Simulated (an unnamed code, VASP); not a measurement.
# SiTe2: VASP beside the unnamed code, part 2 of 2

One calculation is typed for both programs; each brings its own data sets. How far apart do they land? The cell is generated by rule, not measured, and may not be a known phase. The cell is taken from a series of runs on this material, whose earlier steps may have relaxed, scaled, displaced or heated it; both programs get it as it stands.

VASP 6.6.1 and the unnamed code.

So far: The structure; the unnamed code: relaxation of cell and atoms, LDA; VASP: relaxation of cell and atoms, LDA; Differences.

## 5. The unnamed code: zone-centre phonons, LDA

Level of this step: the unnamed code beside VASP: Kohn-Sham DFT, plane waves, LDA (unnamed code).

Second derivatives magnify differences that forces hide, and they need a tight electronic threshold.

The cell is taken from a series of runs on this material, whose earlier steps may have relaxed, scaled, displaced or heated it; both programs get it as it stands.

input.yaml reads:

```yaml
crystal:
  lattice:
    - [0.0, 3.4197323684, 3.4197323684]
    - [3.4197323684, 0.0, 3.4197323684]
    - [3.4197323684, 3.4197323684, 0.0]
  atoms:
    - { symbol: Si, position: [0.0, 0.0, 0.0] }
    - { symbol: Te, position: [0.25, 0.25, 0.25] }
    - { symbol: Te, position: [0.75, 0.75, 0.75] }
kpoints:
  mp_grid: { grid: [8, 8, 8] }
hamiltonian:
  xc: lda
  pseudopotentials: { kind: nc, accuracy: standard }
scf:
  occupations: { method: fermi_dirac, width: 0.27211 }
output:
  eigenvalues: true
phonons:
  method: dfpt
```

On the command line:

```sh
$ dft run input.yaml --threads 2 --pin off --max-ram 4096MiB --backend cpu --events-out ev --progress --plain --runs-dir out
```

Log:

```text
band count auto-derived: 24 (N_el = 36.0; filled up to band 18; 22 by the electrons, moments and atoms)
zone centre: on kpoints.mp_grid the ground state, and the responses unless they are solved on pairs of k-points, stand on 59 of the mesh's 512 k-points, reduced under 8 symmetry operations, with k and −k counted as one. Each operation leaves every solved displacement unchanged or reverses it
[...]
k mesh reduced under 8 symmetry operations, with k and −k counted as one. Each operation leaves every solved displacement unchanged or reverses it
  ASR residual: 1.372e-4 → 0.000e0 eV/Å²; symmetrization residual: 1.010e-5 eV/Å²
  ASR residual per site (eV/Å²): 1.28e-4 1.37e-4 1.37e-4
  Γ frequencies (cm⁻¹): 0.00 0.00 0.00 93.36 93.36 93.36 98.55 98.55 98.55
  non-analytic LO–TO correction: not included (Born effective charges unavailable; polar crystals: no LO–TO splitting at Γ)
[key lines of the parts left out:]
SCF converged after 7 iterations
Free energy (F): -5805.486243 eV
Fermi energy:    9.532409 eV
```

Wall time 76 s (2 threads of Arm Neoverse V2, shared host); peak memory 1.7 GiB.

## 6. VASP: zone-centre phonons, LDA

The same cell, functional (in two slightly different forms), mesh and smearing now go to VASP, with its own data sets.

INCAR reads:

```
SYSTEM = SiTe2
PREC = Accurate
ENCUT = 500
EDIFF = 1E-08
NELM = 120
ISMEAR = -1
SIGMA = 0.27211
LREAL = .FALSE.
ALGO = Normal
GGA = PW92
NBANDS = 14
LORBIT = 11
LWAVE = .FALSE.
LCHARG = .FALSE.
ISIF = 2
IBRION = 8
LASPH = .TRUE.
GGA_COMPAT = .FALSE.
KPAR = 2
```

POSCAR reads:

```
SiTe2
1.0
    0.0000000000      3.4197323684      3.4197323684
    3.4197323684      0.0000000000      3.4197323684
    3.4197323684      3.4197323684      0.0000000000
Si Te
1 2
Direct
    0.0000000000      0.0000000000      0.0000000000
    0.2500000000      0.2500000000      0.2500000000
    0.7500000000      0.7500000000      0.7500000000
```

KPOINTS reads:

```
Automatic mesh
0
Gamma
8 8 8
0 0 0
```

The projector-augmented-wave data sets are Si and Te (LDA family, release 64).

On the command line:

```sh
$ mpirun -np 2 vasp_std
```

Log:

```text
[banner, memory and clock lines left out]
running    2 mpi-ranks, on    1 nodes
[...]
[... a notice as in an earlier step ...]

 LDA part: xc-table for (Slater(with rela. corr.)+PW92), standard interpolation
 POSCAR, INCAR and KPOINTS ok, starting setup
[...]
entering main loop
       N       E                     dE             d eps       ncg     rms          rms(c)
DAV:   1     0.510477460593E+02    0.51048E+02   -0.56246E+03   812   0.875E+02
DAV:   2    -0.905540098537E+01   -0.60103E+02   -0.55887E+02  1084   0.134E+02
DAV:   3    -0.125837372614E+02   -0.35283E+01   -0.34658E+01  1034   0.340E+01
DAV:   4    -0.126512520358E+02   -0.67515E-01   -0.67463E-01  1016   0.540E+00
[...]
DAV:  11    -0.126018371826E+02   -0.34391E-06   -0.12621E-06  1022   0.705E-03    0.115E-02
DAV:  12    -0.126018371579E+02    0.24648E-07   -0.92049E-08   980   0.187E-03    0.587E-04
DAV:  13    -0.126018371635E+02   -0.56125E-08   -0.32038E-08   926   0.981E-04
   1 F= -.12601837E+02 E0= -.12366596E+02  d E =-.470482E+00
[...]
RMM:  10    -0.183573365089E-01    0.84037E-08    0.89080E-09  2795   0.995E-06    0.145E-06
 first order change of Fermi-energy   0.38973E-03
 force on displaced ion       1 direction 1 :  -0.976   0.000   0.000
 Linear response progress:
  Degree of freedom:   2/  2
       N       E                     dE             d eps       ncg     rms          rms(c)
RMM:   1    -0.500371049147E-01   -0.50037E-01    0.43774E-02  6299   0.111E+00
RMM:   2    -0.485146581013E-01    0.15224E-02   -0.24005E-03  4212   0.290E-01    0.601E-02
RMM:   3    -0.485188523935E-01   -0.41943E-05   -0.68680E-05  4332   0.582E-02    0.465E-02
RMM:   4    -0.484962622401E-01    0.22590E-04    0.29075E-06  4411   0.165E-02    0.599E-03
RMM:   5    -0.484921758247E-01    0.40864E-05    0.11892E-06  4478   0.370E-03    0.237E-03
RMM:   6    -0.484888990858E-01    0.32767E-05   -0.39651E-07  4496   0.840E-04    0.532E-04
RMM:   7    -0.484880456986E-01    0.85339E-06   -0.16140E-07  4575   0.263E-04    0.113E-04
RMM:   8    -0.484881484809E-01   -0.10278E-06    0.14819E-08  4656   0.874E-05    0.462E-05
RMM:   9    -0.484881441506E-01    0.43303E-08    0.21360E-08  4720   0.302E-05    0.561E-06
 first order change of Fermi-energy  -0.59532E-05
 force on displaced ion       2 direction 1 :  -2.378   0.000   0.000
 Linear response finished
```

Hardware: 2 MPI ranks of Intel Xeon Platinum 8488C (Sapphire Rapids), shared host.

Parts of OUTCAR (step 6):

```text
  Total       -0.1647206     -0.1647206     -0.1647206     -0.0000000      0.0000000      0.0000000
  in kB       -3.2995298     -3.2995298     -3.2995298     -0.0000000      0.0000000      0.0000000
  external PRESSURE =      -3.2995298 kB  Pullay stress =       0.0000000 kB

 POSITION                                       TOTAL-FORCE (eV/Angst)
 -----------------------------------------------------------------------------------
      0.00000      0.00000      0.00000        -0.000000      0.000000      0.000000
      1.70987      1.70987      1.70987        -0.000000     -0.000000     -0.000000
      5.12960      5.12960      5.12960         0.000000      0.000000      0.000000
 -----------------------------------------------------------------------------------
    total drift:                                0.000000      0.000000      0.000000

[... 2 further parts left out ...]
```

## 7. Side by side

What differs besides the data sets and the points named for the pairs above, as far as they apply: the data sets hold 36 valence electrons in the unnamed code (on norm-conserving files, of PseudoDojo where its log says so) and 16 in VASP. Total energies have different zeros and are not compared.

Compared:

| quantity | unnamed code | VASP | difference |
| --- | --- | --- | --- |
| optical mode 1 to 3 (cm⁻¹) | 93.4 | 95.3 | -2.06 % |
| optical mode 4 to 6 (cm⁻¹) | 98.5 | 102.4 | -3.79 % |

Modes are paired by rising frequency, not by their patterns, so a pair may set unlike modes beside each other; they are those without the splitting of longitudinal modes.

## 8. Summary of results

```yaml
difference_in_volume_relaxation_of_cell_and_atoms_lda: -0.22 %
r_m_s_difference_of_the_optical_zone_centre_modes_each_program_s_sorted_by_frequency_zone_centre_phonons_lda: 3.1 cm⁻¹
difference_in_optical_mode_4_to_6_zone_centre_phonons_lda: -3.8 %
```

The difference in volume is -0.22 % (relaxation of cell and atoms, LDA), within the 1.2 % picked in this series as the mark of a large difference, as far as the stopping tolerances let one tell. The data sets hold unlike numbers of valence electrons (36 in the unnamed code and 16 in VASP), so part of the differences may come from the potentials. Among the rows given in per cent, the largest difference of the zone-centre phonons, LDA pair is in optical mode 4 to 6, -3.8 %. 1 further pair of this series is not shown here. How closely two codes agree says nothing of how well the functional describes the real material.

[Lines on the potential files, build, host, timing and source positions are cut from VASP's logs without a mark.]

[Logs are printed without paths, hosts, clocks, repeated set-up lines and the standing remarks that a program may print on its own settings, such as how far it seeks lower states.]

[Hosts, paths, dates, database ids (printed as entryN), source tags and the programs' standing remarks are cut or masked in the printed files.]

[VASP runs that did not converge can be left out without a line of their own.]
